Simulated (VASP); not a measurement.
These are PBE GGA, VASP's PBE PAW potentials (set 64) (plane waves; VASP) values and carry that method's errors.

A VASP calculation is set up with these files.

### INCAR
```
! general
SYSTEM  = GaN
PREC    = Accurate
ENCUT   = 600
LREAL   = .FALSE.
LASPH   = .TRUE.

! electronic loop
EDIFF   = 1E-7
NELM    = 100
ALGO    = Normal
LMAXMIX = 4

! smearing
ISMEAR  = 0
SIGMA   = 0.05

! functional
GGA     = PE

! ions
ISIF    = 2

! output
LWAVE   = .FALSE.
LCHARG  = .FALSE.
```

### KPOINTS
```
Automatic mesh
0
Gamma
10 10 10
0 0 0
```

POSCAR:
```
GaN
1
    0.0000000000     2.2750713718     2.2750713718
    2.2750713718     0.0000000000     2.2750713718
    2.2750713718     2.2750713718     0.0000000000
Ga N
1 1
Direct
  0.0000000000   0.0000000000   0.0000000000
  0.2829659988   0.2170340012   0.2829659988
```

POTCAR, in this order: Ga_d N (PBE.64 set). Program: vasp_std.

What VASP printed:

OUTCAR:
```
 ion  position               nearest neighbor table
   1  0.000  0.000  0.000-   2 1.89   2 1.89   2 2.06   2 2.06
   2  0.283  0.217  0.283-   1 1.89   1 1.89   1 2.06   1 2.06
  LATTYP: Found a face centered cubic cell.
 ALAT       =     4.5501427436
 Subroutine PRICEL returns:
 Original cell was already a primitive cell.
 Subroutine GETGRP returns: Found  4 space group operations
The static configuration has the point symmetry C_2v.
The dynamic configuration has the point symmetry C_2v.
 Subroutine INISYM returns: Found  4 space group operations
 Subroutine IBZKPT returns following result:
 Found    171 irreducible k-points:

 Following reciprocal coordinates:
            Coordinates               Weight
  0.000000  0.000000  0.000000      1.000000
  0.100000  0.000000  0.000000      4.000000
  0.000000  0.100000  0.000000      4.000000
  0.200000  0.000000  0.000000      4.000000
  0.000000  0.200000  0.000000      4.000000
  0.300000  0.000000  0.000000      4.000000
  0.000000  0.300000  0.000000      4.000000
  0.400000  0.000000  0.000000      4.000000
  0.000000  0.400000  0.000000      4.000000
  0.500000  0.000000  0.000000      2.000000
  0.000000  0.500000  0.000000      2.000000
  0.100000  0.100000  0.000000      4.000000
  0.100000  0.000000  0.100000      2.000000
  0.200000  0.100000  0.000000      8.000000
  0.000000  0.200000  0.100000      8.000000
  0.100000  0.000000  0.200000      4.000000
  0.200000  0.100000  0.200000      4.000000
  0.300000  0.100000  0.000000      8.000000
  0.000000  0.300000  0.100000      8.000000
  0.100000  0.000000  0.300000      4.000000
  0.300000  0.200000  0.300000      4.000000
  0.400000  0.100000  0.000000      8.000000
  0.000000  0.400000  0.100000      8.000000
  0.100000  0.000000  0.400000      4.000000
...
```

### OSZICAR
```
       N       E                     dE             d eps       ncg     rms          rms(c)
DAV:   1     0.935101364715E+02    0.93510E+02   -0.10578E+04  4752   0.267E+03
DAV:   2    -0.588411321247E+01   -0.99394E+02   -0.93274E+02  4979   0.378E+02
DAV:   3    -0.138892412664E+02   -0.80051E+01   -0.79465E+01  5051   0.957E+01
DAV:   4    -0.140362763341E+02   -0.14704E+00   -0.14690E+00  5310   0.139E+01
DAV:   5    -0.140385191681E+02   -0.22428E-02   -0.22425E-02  5032   0.151E+00    0.771E+00
DAV:   6    -0.120294611550E+02    0.20091E+01   -0.62628E+00  6864   0.497E+01    0.267E+00
DAV:   7    -0.120397110127E+02   -0.10250E-01   -0.36808E-01  4461   0.849E+00    0.177E+00
DAV:   8    -0.120356520026E+02    0.40590E-02   -0.79213E-02  5175   0.477E+00    0.833E-01
DAV:   9    -0.120298843532E+02    0.57676E-02   -0.23517E-02  6691   0.381E+00    0.207E-01
DAV:  10    -0.120302438563E+02   -0.35950E-03   -0.17104E-03  4757   0.650E-01    0.772E-02
DAV:  11    -0.120301893096E+02    0.54547E-04   -0.25318E-04  6634   0.314E-01    0.109E-02
DAV:  12    -0.120301942776E+02   -0.49680E-05   -0.24849E-05  5037   0.747E-02    0.646E-03
DAV:  13    -0.120301941639E+02    0.11373E-06   -0.14791E-06  5216   0.125E-02    0.203E-03
DAV:  14    -0.120301941137E+02    0.50189E-07   -0.12672E-07  3496   0.400E-03
   1 F= -.12030194E+02 E0= -.12030194E+02  d E =-.168190E-16
```

OUTCAR:
```
------------------------ aborting loop because EDIFF is reached ----------------------------------------
  FORCE on cell =-STRESS in cart. coord.  units (eV):
  Direction    XX          YY          ZZ          XY          YZ          ZX
  --------------------------------------------------------------------------------------
  Total        0.3745950      0.0006831      0.3745950      0.0000000      0.0000000     -1.0645548
  in kB       25.4834055      0.0464703     25.4834055      0.0000000      0.0000000    -72.4208354
  external PRESSURE =      17.0044271 kB  Pullay stress =       0.0000000 kB
  volume of cell :       23.55
      direct lattice vectors                 reciprocal lattice vectors
     0.000000000  2.275071372  2.275071372    -0.219773325  0.219773325  0.219773325
     2.275071372  0.000000000  2.275071372     0.219773325 -0.219773325  0.219773325
     2.275071372  2.275071372  0.000000000     0.219773325  0.219773325 -0.219773325
 POSITION                                       TOTAL-FORCE (eV/Angst)
 -----------------------------------------------------------------------------------
      0.00000      0.00000      0.00000         0.000000      1.640891      0.000000
      1.13754      1.28754      1.13754        -0.000000     -1.640891     -0.000000
 -----------------------------------------------------------------------------------
    total drift:                                0.000000     -0.000099      0.000000
  FREE ENERGIE OF THE ION-ELECTRON SYSTEM (eV)
  ---------------------------------------------------
  free  energy   TOTEN  =       -12.0301941137 eV

  energy  without entropy=      -12.0301941137  energy(sigma->0) =      -12.03019411
```
(Selected blocks of OUTCAR.)

The compound is GaN in the zinc blende structure, a metastable form; wurtzite is the usual one. This cell was strained or had an atom moved on purpose.
